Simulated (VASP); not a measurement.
A cell of ZrSe2 (1T layered) near equilibrium:

```yaml
crystal:
  lattice:
    - [1.86954, -3.23814, 0.00000]
    - [1.86954, 3.23814, 0.00000]
    - [0.00000, 0.00000, 6.14648]
  atoms:
    - { symbol: Zr, position: [0.00000, 0.00000, 0.00000] }
    - { symbol: Se, position: [0.33333, 0.66667, 0.25763] }
    - { symbol: Se, position: [0.66667, 0.33333, 0.74237] }
```

Level of theory: PBEsol GGA, VASP's PBE PAW potentials (set 64) (plane waves; VASP).

Without a dispersion term in the relaxation, distances and binding between the weakly bound layers, chains or molecules are unreliable, and so is what depends on them.

```tsv
run	ΔE (meV/atom)	σxx	σyy	σzz	largest shear component, with its sign (GPa)	gap (eV)
as it is	0.0	0.08	0.08	-0.03	0.00	0.11
after one change	47.1	-6.25	-6.25	-6.00	0.00	0.27
```
Stress is in GPa, positive when the cell is compressed; gaps are those on the k-mesh, and 0.00 means metallic.

What was changed between the two runs?
(A) biaxial strain of -2.0 % in the xy plane with the ions relaxed
(B) isotropic strain of +3.0 %
(C) isotropic strain of -0.5 %
(D) biaxial strain of +2.0 % in the yz plane with the ions relaxed

B, isotropic strain of +3.0 %

The compound is ZrSe2 in the 1T layered structure.
